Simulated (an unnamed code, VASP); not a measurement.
# Cross-check of SnSe2 between VASP and the unnamed code

One calculation is typed for both programs; each brings its own data sets. How far apart do they land? The structure shown is the end of the unnamed-code relaxation below.

Method: plane waves, with VASP 6.6.1 beside it; r2SCAN with D3(BJ), in the unnamed code.

### Step 1. The starting structure

The structure is trigonal, space group P-3m1 (No. 164). The conventional cell has a = 3.670 Å, b = 3.670 Å, c = 6.413 Å, α = 90.00°, β = 90.00°, γ = 120.00°. Se has 3 Sn at 2.67 Å nearest. Sn has 6 Se at 2.67 Å nearest. Farther neighbours and most contacts between anions are not listed.

As a file:

```cif
data_structure
_symmetry_space_group_name_H-M 'P 1'
_symmetry_Int_Tables_number 1
_cell_length_a 3.6700
_cell_length_b 3.6700
_cell_length_c 6.4125
_cell_angle_alpha 90.000
_cell_angle_beta 90.000
_cell_angle_gamma 120.000
_cell_volume 74.80
loop_
_atom_site_label
_atom_site_type_symbol
_atom_site_fract_x
_atom_site_fract_y
_atom_site_fract_z
_atom_site_occupancy
Se1 Se 0.33333 0.66667 0.00578 1
Se2 Se 0.66667 0.33333 0.51213 1
Sn3 Sn 0.00000 0.00000 0.25896 1
```

### Step 2. The unnamed code: relaxation, r2SCAN with D3(BJ)

The unnamed code runs on its default PAW (the set named soft_2) files.

This run makes the geometry at which the two programs are then compared.

input.yaml

```yaml
crystal:
  lattice:
    - [3.67, 0.0, 0.0]
    - [-1.835, 3.1783132319, 0.0]
    - [0.0, 0.0, 6.14]
  atoms:
    - { symbol: Se, position: [0.3333333333, 0.6666666667, 0.0] }
    - { symbol: Sn, position: [0.0, 0.0, 0.2589576547] }
    - { symbol: Se, position: [0.6666666667, 0.3333333333, 0.5179153094] }
kpoints:
  mp_grid: { grid: [8, 8, 4] }
scf:
  occupations: { method: fixed }
  max_iter: 120
hamiltonian:
  xc: r2scan
  dispersion: d3bj
output: {}
relax:
  f_tol: 0.01
  max_steps: 40
  cell: { fix: [a, b, angles] }
```

The run is started by

```console
dft run input.yaml --threads 4 --pin off --max-ram 10240MiB --backend cpu --events-out ev --progress --plain --runs-dir out
```

Numbers of over 12 decimals in the logs are rounded to 6 here.

The log of the run:

```text
Warning: the engine holds no damping parameters fitted to this dispersion correction and functional, so the run takes those fitted to r2scan beside the three-body term, which d3bj leaves out (hamiltonian.dispersion, under Limitations)
Engine: dft, x86_64-unknown-linux-gnu
Pseudopotentials: kind: paw
Pseudopotential: Se, paw, valence charge 16, recommended cutoff 500 eV (meta_gga), Se.paw
Pseudopotential: Sn, paw, valence charge 14, recommended cutoff 500 eV (meta_gga), Sn.paw
Functional definition: r2SCAN
  parameter k0 = 0.174
  parameter k1 = 0.065
  parameter a1 = 4.9479
  exchange = r2scan_x(k0 = k0, k1 = k1, a1 = a1)
  correlation = r2scan_c
Crystal: 3 atoms, lattice volume = 71.619 Å³
Basis set: ecut = 500 eV, 1811 PW (Γ), exchange–correlation on 108×108×180 points (64 copies of the dense FFT grid, shifted against one another)
Bands: 28, of which v1, the nominal top of the filled ones, is band 23 counted from 1 (22 counted from 0)
Symmetry: 12 space group operations
Space group: P-3m1 (ITA 164), of the structure as read, at distance tolerance 4.2e-5 Å
k-points: 35 of 256
Non-local potential: Se, projectors of the file, l = 0: 2, l = 1: 2, l = 2: 3, l = 3: 1
Non-local potential: Sn, projectors of the file, l = 0: 2, l = 1: 2, l = 2: 2, l = 3: 2
PAW form: soft (Blöchl's): semilocal exchange-correlation on the pseudo side does not see the compensation charge
PAW frozen core: Se, regenerated for the run's functional (the file was generated under x = pbe(κ = 0.804, μ = 0.219515), c = pbe(β = 0.066725))
PAW frozen core: Sn, regenerated for the run's functional (the file was generated under x = pbe(κ = 0.804, μ = 0.219515), c = pbe(β = 0.066725))
PAW one-centre angular grid: Se, 590 points (default); XC on 160 Gauss nodes
PAW one-centre angular grid: Sn, 590 points (default); XC on 249 of its mesh's 2787 points in the sphere
Initial density: superposition of atomic densities (neutral atoms: chi_scale 0, normalization atom), corrected by the library's trained network
Initial wavefunctions: pseudopotential atomic-orbital guess
Functional: x = r2scan, c = r2scan; τ floored in thin density (d = 2e-4 eV/Å³)
SCF iter   1: F=—  HF=-16996.486873 eV  |F-HF|=—  |Δ(HF+E_count)|=         —  Δρ=6.68e-3  dr2=4.59e-2  dr2_τ=9.75e-3  ethr=1.77e-3  ⟨swp⟩=5.0  Hψ=3573  notcnv=0  defer=103
preconditioner: auto → Resta (q_TF=auto, 2.534 Å⁻¹)  ε∞=2.7  [insulator: Δε(μ)=0.936 eV  Ē_g=17.226 eV  n_scr=22 (ndim 8)  ℏωp=22.4 eV  f_vac=0.044  ε∞_Penn≈2.7]
SCF iter   2: F=—  HF=-16996.512444 eV  |F-HF|=—  |Δ(HF+E_count)|=   2.56e-2  Δρ=3.29e-3  dr2=5.68e-3  dr2_τ=1.77e-4  ethr=9.98e-5  ⟨swp⟩=3.1  Hψ=1962  notcnv=0  defer=105
SCF iter   3: F=—  HF=-16996.512787 eV  |F-HF|=—  |Δ(HF+E_count)|=   3.42e-4  Δρ=1.20e-3  dr2=7.31e-4  dr2_τ=1.40e-5  ethr=1.24e-5  ⟨swp⟩=2.6  Hψ=1237  notcnv=0  defer=70
automatic band count: iteration 3 solves 27 bands in place of 28: the levels show a gap, and the empty bands left out lie too high to hold charge; the band table lists the bands solved (type scf.n_extra_bands for more)
SCF iter   4: F=—  HF=-16996.512877 eV  |F-HF|=—  |Δ(HF+E_count)|=   9.07e-5  Δρ=2.27e-4  dr2=2.12e-5  dr2_τ=9.84e-7  ethr=1.59e-6  ⟨swp⟩=2.0  Hψ=1289  notcnv=0  defer=70
SCF iter   5: F=—  HF=-16996.512886 eV  |F-HF|=—  |Δ(HF+E_count)|=   8.94e-6  Δρ=6.87e-5  dr2=2.32e-6  dr2_τ=6.37e-8  ethr=4.60e-8  ⟨swp⟩=2.0  Hψ=1665  notcnv=0  defer=1
SCF iter   6: F=-16996.512888 eV  HF=-16996.512888 eV  |F-HF|=1.91e-8  |Δ(HF+E_count)|=   1.61e-6  Δρ=8.10e-6  dr2=4.18e-8  dr2_τ=9.59e-10  ethr=2.17e-10  ⟨swp⟩=3.5  Hψ=3807  notcnv=0
SCF 1 converged in 6 iterations: F = -16996.512888 eV  dr2 = 4.18e-8
  greatest PAW one-centre occupation: 1.000 electrons in one spin orbital (limit 2), on the Se atom at site 2 (counted from 0), in its partial waves of l = 2
relax step   1: F+E_penalty+E_count = -16996.51288783 eV  Δ(F+E_penalty+E_count) = +0.000e0 eV  max|allowed force component| = 3.091e-1 eV/Å  Δτ_max = 0.0000 Å  P = +6.635 GPa  Ω = 71.619 Å³  fix = [a, b, alpha, beta, gamma]  reactions: a +8.053, b +8.053 GPa  (6 SCF iters, dr2 threshold 1.00e-7 eV, accepted)
[...]
relax step   3: F+E_penalty+E_count = -16996.53305412 eV  Δ(F+E_penalty+E_count) = -2.017e-2 eV  max|allowed force component| = 2.087e-3 eV/Å  Δτ_max = 0.0034 Å  P = +4.867 GPa  Ω = 73.076 Å³  energy of the carried Pulay correction = -6.730e-5 eV  fix = [a, b, alpha, beta, gamma]  reactions: a +6.837, b +6.837 GPa  (10 SCF iters, accepted)
[...]
relax step   4: F+E_penalty+E_count = -16996.53747657 eV  Δ(F+E_penalty+E_count) = -4.422e-3 eV  max|allowed force component| = 4.338e-2 eV/Å  Δτ_max = 0.0345 Å  P = +4.447 GPa  Ω = 74.727 Å³  energy of the carried Pulay correction = -1.420e-4 eV  fix = [a, b, alpha, beta, gamma]  reactions: a +6.516, b +6.516 GPa  (6 SCF iters, dr2 threshold 3.00e-7 eV, accepted)
[...]
relax step   5: F+E_penalty+E_count = -16996.53763669 eV  Δ(F+E_penalty+E_count) = -1.601e-4 eV  max|allowed force component| = 4.256e-3 eV/Å  Δτ_max = 0.0024 Å  P = +4.252 GPa  Ω = 74.799 Å³  energy of the carried Pulay correction = -1.452e-4 eV  fix = [a, b, alpha, beta, gamma]  reactions: a +6.390, b +6.390 GPa  (4 SCF iters, dr2 threshold 2.40e-7 eV, accepted)
[...]
relax step   6: F+E_penalty+E_count = -16996.53784051 eV  Δ(F+E_penalty+E_count) = -2.038e-4 eV  max|allowed force component| = 4.428e-3 eV/Å  Δτ_max = 0.0000 Å  P = +4.255 GPa  Ω = 74.799 Å³  fix = [a, b, alpha, beta, gamma]  reactions: a +6.391, b +6.391 GPa  stress off target by 1.55e-2 GPa on what of the cell is left free  SCF on the basis re-selected at this cell (its energy is not comparable with the rows above)  (6 SCF iters)
basis re-selected at this cell: Δ(F+E_penalty+E_count) = -2.038e-4 eV, ΔP = +0.003 GPa vs the last step (what re-selecting the basis moved, of the pressure what is left beyond the Pulay correction that the steps carried, after the strain that the cell walked since its last selection, with what the two solves' SCF thresholds leave and, on support functions, any second-order correction that the steps lacked; it is no measure of the basis error at this ecutwfc). The dense FFT grid was sized anew with the basis: this SCF ran on 27×27×48 points, the steps before it on 27×27×45, so part of this shift can come from that change (see relax.cell in the input reference). [rest of the remark cut]
SCF converged after 6 iterations
Free energy (F): -16996.537841 eV
Harris-Foulkes:  -16996.537841 eV  (|F-HF|=6.91e-11)
Internal energy: -16996.537841 eV  (E = F + TS)
E sigma→0 (E₀):  -16996.537841 eV
Fermi energy:    8.477530 eV
--- Per-component energies (eV) ---
  E_band       = -875.970671
  E_kinetic    = 427.578830
  E_local      = -6035.967189  (includes V_loc(G=0)·N_el)
  E_nonlocal   = -1222.053628
  E_hartree    = 3105.981711
  E_xc         = -570.962138
  E_vxc        = -315.599281  (∫ρ·V_xc dr)
  E_paw        = -8014.920023  (= ΣΔE_a)
  E_vpaw       = 41.405016  (= ΣTr[D̂ρ^β])
  E_aug_tail   = -0.000422  (compensation charges beyond the density's cutoff)
  E_vtau       = 16.702574  (kinetic-family band-sum trace: ∫τ·v_τ [+ j·A + Jᵃ·Aᵃ] dr)
  E_ewald      = -4682.875888
  E_disp       = -0.524873  (pairwise vdW)
  E_core_change = -2.794221  (= ΣΔE_core)
  E_smearing   = -0.000000  (= −TS)
  E_closure    = 0.000000  (closes the sum)
  Σ components = -16996.537841   (vs F -16996.537841, Δ=0.00e0)
--- Forces (eV/Å), atoms counted from 1 ---
  atom   1  Se    -0.00000000     0.00000000     0.00442788
  atom   2  Sn    -0.00000000    -0.00000000     0.00000000
  atom   3  Se     0.00000000    -0.00000000    -0.00442788
  max |Σ_I F_I| component: 4.63e-18 eV/Å
--- Stress (GPa, compression-positive) ---
        6.390867      -0.000000      -0.000000
       -0.000000       6.390867      -0.000000
       -0.000000       0.000000      -0.015491
  P = ⅓ Tr σ = 4.2554 GPa (42.554 kbar)
--- Relaxed structure (5 steps of the walk, 4 accepted, 1 SCFs on fresh bases) ---
  F+E_penalty+E_count = -16996.53784051 eV   max|allowed force component| = 4.428e-3 eV/Å   (the final SCF, on the basis selected at the relaxed cell)
  cell:  # Å, volume = 74.7985 Å³
    - [3.670000, 0, 0]
    - [-1.835000, 3.178313, 0]
    - [0, 0, 6.412543]
  atoms:
    - { symbol: Se, position: [0.333333, 0.666667, 0.00578433] }
    - { symbol: Sn, position: [0, 0, 0.2589576547] }
    - { symbol: Se, position: [0.666667, 0.333333, 0.512131] }
```

The job ended after 8.5 s (4 threads of Intel Xeon Platinum 8488C (Sapphire Rapids), shared host; peak memory 0.66 GiB).

In the SCF lines HF is the Harris–Foulkes energy and dr2 the Hartree energy of the density residual, in eV; the loop may stop once dr2 is under the threshold and the program's other checks hold. Hψ counts applications of the Hamiltonian.

### Step 3. VASP: single point, r2SCAN with D3(BJ)

The same cell, functional and mesh now go to VASP, with its own data sets.

Lines of VASP's logs that name or quote its potential files are left out.

INCAR

```
SYSTEM = SnSe2
PREC = Accurate
ENCUT = 550
EDIFF = 1E-06
NELM = 120
ISMEAR = 0
SIGMA = 0.01
LREAL = .FALSE.
ALGO = Normal
METAGGA = R2SCAN
IVDW = 12
VDW_S6 = 1
VDW_S8 = 0.78981345
VDW_A1 = 0.49484001
VDW_A2 = 5.73083694
LASPH = .TRUE.
NBANDS = 19
LORBIT = 11
LWAVE = .FALSE.
LCHARG = .FALSE.
ISIF = 2
GGA_COMPAT = .FALSE.
EFERMI = MIDGAP
LMIXTAU = .TRUE.
KPAR = 2
```

POSCAR

```
SnSe2
1.0
    3.6700000000      0.0000000000      0.0000000000
   -1.8350000000      3.1783132319      0.0000000000
    0.0000000000      0.0000000000      6.4125428947
Se Sn
2 1
Direct
    0.3333333333      0.6666666667      0.0057843288
    0.6666666667      0.3333333333      0.5121309806
    0.0000000000      0.0000000000      0.2589576547
```

KPOINTS

```
Automatic mesh
0
Gamma
8 8 4
0 0 0
```

Potentials, in the order of the species: Se and Sn_d (PBE family, release 64).

The run is started by

```console
mpirun -np 2 vasp_std
```

The log of the run:

```text
[banner, memory and clock lines left out]
running    2 mpi-ranks, on    1 nodes
 distrk:  each k-point on    1 cores,    2 groups
 distr:  one band on    1 cores,    1 groups

 POSCAR found type information on POSCAR SeSn
 POSCAR found :  2 types and       3 ions
|                                                                             |
|               ----> ADVICE to this user running VASP <----                  |
|                                                                             |
|     You enforced a specific xc type in the INCAR file but a different       |
|     [... a line on the potential file left out ...]
|     I HOPE YOU KNOW WHAT YOU ARE DOING!                                     |
|                                                                             |

 LDA part: xc-table for (None), standard interpolation
 POSCAR, INCAR and KPOINTS ok, starting setup
 FFT: planning ... GRIDC
 FFT: planning ... GRID_SOFT
 FFT: planning ... GRID
 WAVECAR not read
 entering main loop
       N       E                     dE             d eps       ncg     rms          rms(c)
DAV:   1     0.165970914301E+03    0.16597E+03   -0.13288E+04  1352   0.170E+03
DAV:   2    -0.345471185125E+02   -0.20052E+03   -0.19353E+03  1416   0.406E+02
DAV:   3    -0.581102322631E+02   -0.23563E+02   -0.23100E+02  1634   0.124E+02
DAV:   4    -0.588497236246E+02   -0.73949E+00   -0.73816E+00  1568   0.228E+01
DAV:   5    -0.588644748222E+02   -0.14751E-01   -0.14750E-01  1873   0.351E+00    0.630E+00
DAV:   6    -0.563546464725E+02    0.25098E+01   -0.15093E+00  1760   0.189E+01    0.419E+00
DAV:   7    -0.534924388419E+02    0.28622E+01   -0.80354E-01  1414   0.591E+00    0.134E+00
DAV:   8    -0.543878292908E+02   -0.89539E+00   -0.60594E-01  1363   0.587E+00    0.605E-01
DAV:   9    -0.544074442990E+02   -0.19615E-01   -0.14873E-01  1408   0.291E+00    0.371E-01
DAV:  10    -0.544412697036E+02   -0.33825E-01   -0.17768E-02  1419   0.104E+00    0.269E-01
DAV:  11    -0.544703901966E+02   -0.29120E-01   -0.42749E-02  1357   0.173E+00    0.142E-01
DAV:  12    -0.544737058763E+02   -0.33157E-02   -0.56321E-03  1456   0.606E-01    0.121E-01
DAV:  13    -0.544749879438E+02   -0.12821E-02   -0.44096E-04  1396   0.203E-01    0.852E-02
DAV:  14    -0.544759260584E+02   -0.93811E-03   -0.13288E-03  1348   0.345E-01    0.267E-02
DAV:  15    -0.544760756677E+02   -0.14961E-03   -0.37826E-04  1369   0.190E-01    0.215E-02
DAV:  16    -0.544760903235E+02   -0.14656E-04   -0.13865E-04  1462   0.104E-01    0.239E-02
DAV:  17    -0.544760997381E+02   -0.94146E-05   -0.66580E-06  1505   0.187E-02    0.212E-02
DAV:  18    -0.544761019900E+02   -0.22519E-05   -0.29449E-06  1190   0.199E-02    0.272E-02
DAV:  19    -0.544761258750E+02   -0.23885E-04   -0.62679E-05  1418   0.775E-02    0.149E-02
DAV:  20    -0.544761231240E+02    0.27510E-05   -0.42692E-06  1450   0.148E-02    0.140E-02
DAV:  21    -0.544761230310E+02    0.93045E-07   -0.16759E-06   776   0.137E-02
   1 F= -.55000704E+02 E0= -.55000704E+02  d E =0.000000E+00
```

Parts of OUTCAR (step 3):

```text
ion  position               nearest neighbor table
   1  0.333  0.667  0.006-   3 2.67   3 2.67   3 2.67
   2  0.667  0.333  0.512-   3 2.67   3 2.67   3 2.67
   3  0.000  0.000  0.259-   1 2.67   2 2.67   2 2.67   1 2.67   2 2.67   1 2.67

  LATTYP: Found a hexagonal cell.
 ALAT       =     3.6700000000
 C/A-ratio  =     1.7472868923

 Subroutine GETGRP returns: Found 12 space group operations
 (whereof  6 operations were pure point group operations)

The static configuration has the point symmetry C_3v.
 The point group associated with its full space group is D_3d.

 Found     35 irreducible k-points:

   k-points           NKPTS =     35   k-points in BZ     NKDIM =     35   number of bands    NBANDS=     19

   dimension x,y,z NGX =    28 NGY =   28 NGZ =   50
   dimension x,y,z NGXF=    56 NGYF=   56 NGZF=  100

   ENCUT  =  550.0 eV  40.42 Ry    6.36 a.u.   7.02  7.02 12.26*2*pi/ulx,y,z

   NELECT =      26.0000    total number of electrons

 k-points in reciprocal lattice and weights: Automatic mesh
   0.00000000  0.00000000  0.00000000       0.004
   0.12500000 -0.00000000  0.00000000       0.023
   0.25000000 -0.00000000  0.00000000       0.023
   0.37500000 -0.00000000  0.00000000       0.023
   0.50000000 -0.00000000  0.00000000       0.012
   0.12500000  0.12500000  0.00000000       0.023
   0.25000000  0.12500000  0.00000000       0.047
   0.37500000  0.12500000  0.00000000       0.047
   0.25000000  0.25000000  0.00000000       0.023
[...]
0.25000000  0.25000000  0.50000000       0.023
   0.37500000  0.25000000  0.50000000       0.023

 average (electrostatic) potential at core
       1 -57.5123       2 -57.5123       3-108.0522

 E-fermi :   4.7640

 k-point     1 :       0.0000    0.0000    0.0000
  band No.  band energies     occupation
    ...
      9       3.5742      2.00000
     10       3.9149      2.00000
     11       3.9150      2.00000
     12       4.2256      2.00000
     13       4.2256      2.00000
     14       6.1932      0.00000
     15       8.3560      0.00000
     16       9.6925      0.00000
     17       9.6925      0.00000
     18      12.3961      0.00000
    ...

 k-point     2 :       0.1250   -0.0000    0.0000
  band No.  band energies     occupation
    ...
      9       2.4009      2.00000
     10       3.1986      2.00000
     11       3.3461      2.00000
     12       3.7932      2.00000
     13       4.3746      2.00000
     14       7.0649      0.00000
     15       8.8340      0.00000
     16       9.5808      0.00000
     17       9.9926      0.00000
     18      12.5275      0.00000
    ...

 k-point     3 :       0.2500   -0.0000    0.0000
  band No.  band energies     occupation
    ...
      9       0.5629      2.00000
     10       1.7889      2.00000
     11       2.5728      2.00000
     12       3.6442      2.00000
     13       4.2601      2.00000
     14       6.7250      0.00000
     15       8.8501      0.00000
     16      10.3112      0.00000
     17      10.4357      0.00000
     18      11.2776      0.00000
    ...

 Edisp (eV)   -0.52458

  Total       3.02051     3.02051     0.02794    -0.00000     0.00000     0.00000
  in kB      64.69912    64.69912     0.59840    -0.00000     0.00000     0.00000
  external pressure =       43.33 kB  Pullay stress =        0.00 kB

  energy-cutoff  :      550.00
  volume of cell :       74.80
      direct lattice vectors                 reciprocal lattice vectors
     3.670000000  0.000000000  0.000000000     0.272479564  0.157316150  0.000000000
    -1.835000000  3.178313232  0.000000000     0.000000000  0.314632299  0.000000000
     0.000000000  0.000000000  6.412542895     0.000000000  0.000000000  0.155944376

 POSITION                                       TOTAL-FORCE (eV/Angst)
 -----------------------------------------------------------------------------------
     -0.00000      2.11888      0.03709         0.000000     -0.000000     -0.012631
      1.83500      1.05944      3.28406        -0.000000      0.000000      0.012631
      0.00000      0.00000      1.66058        -0.000000      0.000000     -0.000000
 -----------------------------------------------------------------------------------
    total drift:                               -0.000000     -0.000000      0.000009

  FREE ENERGIE OF THE ION-ELECTRON SYSTEM (eV)
  ---------------------------------------------------
  free  energy   TOTEN  =       -55.0007042047 eV

  energy  without entropy=      -55.0007042047  energy(sigma->0) =      -55.00070420

 total charge
# of ion       s       p       d       tot
------------------------------------------
    1        1.483   2.383   0.033   3.898
    2        1.483   2.383   0.033   3.898
    3        1.015   1.108  10.133  12.256
--------------------------------------------------
tot          3.981   5.874  10.198  20.053

[... 3 further parts left out ...]
```

The run ends at a pressure of 4.33 GPa, with forces up to 0.013 eV/Å.

### Step 4. Side by side

Known differences besides the potentials themselves: VASP keeps PBE cores, the unnamed code makes them for the functional; fixed occupations in the unnamed code, narrow Gaussian smearing in VASP; the data sets hold 46 valence electrons in the unnamed code (on its default PAW (the set named soft_2) files) and 26 in VASP; the cutoff is 500 eV in the unnamed code and 550 eV in VASP; the unnamed code's pressure holds a Pulay correction, VASP's none. Total energies have different zeros and are not compared.

Compared:

```
              quantity  unnamed  VASP  difference
        pressure (GPa)    4.26   4.33       -0.08
gap on the k mesh (eV)   0.714  0.718      -0.004
```

The largest component of a force difference here is 17 meV/Å. A gap on the mesh is an upper bound, since the band edges may lie between its points.

### Step 5. Outcome

```
difference in gap on the k mesh (single point, r2SCAN with D3(BJ)) : -0.0035 eV
r.m.s. force difference (single point, r2SCAN with D3(BJ))         : 8.0 meV/Å
```

The r.m.s. force difference is 8.0 meV/Å (single point, r2SCAN with D3(BJ)), within the 12 meV/Å picked in this series as the mark of a large difference. The data sets hold unlike numbers of valence electrons (46 in the unnamed code and 26 in VASP), so part of the differences may come from the potentials. Such differences can come from data sets, numerical settings and the points named under the comparisons, not from the functional's error against experiment.

[Lines on the potential files, build, host, timing and source positions are cut from VASP's logs without a mark.]

[Logs are printed without paths, hosts, clocks, repeated set-up lines and the standing remarks that a program may print on its own settings, such as how far it seeks lower states.]

[Hosts, paths, dates, database ids (printed as entryN), source tags and the programs' standing remarks are cut or masked in the printed files.]

[VASP runs that did not converge can be left out without a line of their own.]
